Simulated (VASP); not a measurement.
Energy against volume of TlCl (CsCl type). Method: rev-vdW-DF2, VASP's PBE PAW potentials (set 64) (plane waves; VASP). Settings: 520 eV cut-off, 7×7×7 Γ-centred mesh, Gaussian smearing of 0.050 eV, potentials Tl_d Cl.

```csv
V (Å³/atom),E (eV/atom)
26.986,-0.93424
27.820,-0.93706
28.655,-0.93554
29.490,-0.93034
```

Problem. Fit these four points and predict the energy of the run at 26.151 Å³/atom.

Solution. A cubic in V^(−2/3), the third-order Birch-Murnaghan form, passes through the four points with V0 = 27.92 Å³/atom and B0 = 27 GPa, and gives -0.9263 eV/atom there. The run gave -0.9261 eV/atom, +0.1 meV/atom from the fit; all five points give B0 = 27 GPa.

The compound is TlCl in the CsCl type structure. It was relaxed first.
